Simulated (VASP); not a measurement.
These are HSE06 screened hybrid, VASP's PBE PAW potentials (set 64) (plane waves; VASP) values and carry that method's errors.

The input files of a VASP run:

### KPOINTS
```
kpoints
0
G
4 4 4
0 0 0
```

POSCAR:
```
WO3
1
    3.8344406782     0.0000000000     0.0000000000
    0.0000000000     3.8344406782     0.0000000000
    0.0000000000     0.0000000000     3.8344406782
W O
1 3
Direct
  0.0000000000   0.0000000000   0.0000000000
  0.0000000000   0.0000000000   0.5000000000
  0.5000000000   0.0000000000   0.0000000000
  0.0000000000   0.5000000000   0.0000000000
```

KPOINTS_OPT:
```
named points and PBE's band edges
6
Reciprocal
  0.000000   0.000000   0.000000 1 ! GAMMA
  0.500000   0.500000   0.500000 1 ! R
  0.500000   0.500000   0.000000 1 ! M
  0.000000   0.500000   0.000000 1 ! X
  0.500000   0.500000   0.464290 1 ! near an edge
  0.000000   0.035710   0.000000 1 ! near an edge
```

**INCAR**
```
# general
SYSTEM   = WO3
PREC     = Accurate
ENCUT    = 500
LREAL    = F
LASPH    = T
ISYM     = 3

# electronic loop
EDIFF    = 1E-6
NELM     = 60
ALGO     = Normal
LMAXMIX  = 6

# smearing
ISMEAR   = 0
SIGMA    = 0.05

# functional
GGA      = PE
LHFCALC  = T
AEXX     = 0.25
HFSCREEN = 0.2
PRECFOCK = Fast

# ions
ISIF     = 2

# output
LWAVE    = F
LCHARG   = F
```

POTCAR, in this order: W_sv O (PBE.64 set). Program: vasp_std. Read from the step before: WAVECAR.

Task: What will the output report for the number of irreducible k-points (NKPTS), largest plane-wave count, number of space-group operations, FFT grid (NGX, NGY, NGZ)?

Result: 
```
Property                                       Value
--------------------------------------  ------------
number of irreducible k-points (NKPTS)            10
largest plane-wave count                        1472
number of space-group operations                  48
FFT grid (NGX, NGY, NGZ)                28 × 28 × 28
```

The structure comes from a computed database's WO3 entry (Pm-3m); how it stands against other phases isn't given here. It was relaxed first.
